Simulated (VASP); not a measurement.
# A VASP 6.6.1 single-point calculation on LaAs

INCAR

```
NELM = 120
ISPIN = 2
NSW = 0
ISMEAR = -1
ENCUT = 520
LREAL = .FALSE.
SIGMA = 0.02
MAGMOM = -3 3
LWAVE = .FALSE.
NBANDS = 15
ISIF = 2
LASPH = .TRUE.
PREC = Accurate
EDIFF = 1E-7
IBRION = -1
GGA = PE
LCHARG = .FALSE.
```

KPOINTS

```
KPOINTS created by Atomic Simulation Environment
0
Gamma
8 8 8
0 0 0
```

POSCAR

```
La As
 1.0000000000000000
     0.0000000000000000    3.0365762011999999    3.1020290133000001
     3.0365762011999999    0.0000000000000000    3.1020290133000001
     3.0365762011999999    3.0365762011999999    0.0000000000000000
 La  As
   1   1
Cartesian
  0.0000000000000000  0.0000000000000000  0.0000000000000000
  3.0365762011999999  3.0365762011999999  3.1020290133000001
```

The recommended PBE PAW datasets give the neutral cell 16 valence electrons.

Command

```
mpirun -np 1 vasp_std
```

Problem. How does this run end, and what does it give?

Solution. It converged. Results: pressure 2.8 GPa; magnetic moment of the cell 0.00 μB.

OSZICAR

```
N       E                     dE             d eps       ncg     rms          rms(c)
DAV:   1     0.130129671541E+03    0.13013E+03   -0.56513E+03  3572   0.134E+03
DAV:   2     0.162716715061E+01   -0.12850E+03   -0.11762E+03  4548   0.198E+02
DAV:   3    -0.103308775535E+02   -0.11958E+02   -0.11521E+02  5029   0.970E+01
DAV:   4    -0.109119320957E+02   -0.58105E+00   -0.57656E+00  6415   0.162E+01
DAV:   5    -0.109302542108E+02   -0.18322E-01   -0.18317E-01  4572   0.264E+00    0.937E+00
DAV:   6    -0.125817616027E+02   -0.16515E+01   -0.27867E+00  5236   0.820E+00    0.274E+00
DAV:   7    -0.126592617998E+02   -0.77500E-01   -0.49978E-01  5892   0.456E+00    0.154E+00
DAV:   8    -0.126744847721E+02   -0.15223E-01   -0.69466E-02  6059   0.233E+00    0.846E-01
DAV:   9    -0.126763775586E+02   -0.18928E-02   -0.13082E-02  6297   0.130E+00    0.399E-01
DAV:  10    -0.126760229466E+02    0.35461E-03   -0.34949E-03  5789   0.688E-01    0.133E-01
DAV:  11    -0.126760128651E+02    0.10081E-04   -0.74318E-04  5142   0.310E-01    0.829E-02
DAV:  12    -0.126759813307E+02    0.31534E-04   -0.16139E-04  5563   0.143E-01    0.347E-02
DAV:  13    -0.126759789100E+02    0.24208E-05   -0.46028E-05  6130   0.715E-02    0.128E-02
DAV:  14    -0.126759778456E+02    0.10643E-05   -0.15660E-05  5482   0.465E-02    0.652E-03
DAV:  15    -0.126759771908E+02    0.65478E-06   -0.22355E-06  5699   0.169E-02    0.215E-03
DAV:  16    -0.126759771257E+02    0.65121E-07   -0.21249E-07  5292   0.482E-03
   1 F= -.12675977E+02 E0= -.12675796E+02  d E =-.362679E-03  mag=    -0.0000
```

On sound settings PBE gives a gap of -0.28 eV on its mesh and a pressure of 2.8 GPa for the intended cell.

The VASP run behind this (2 atoms in its input) took 41 s (wall time) on one MPI rank of Intel Xeon 6975P-C. The host was shared with other jobs, which can slow a run.
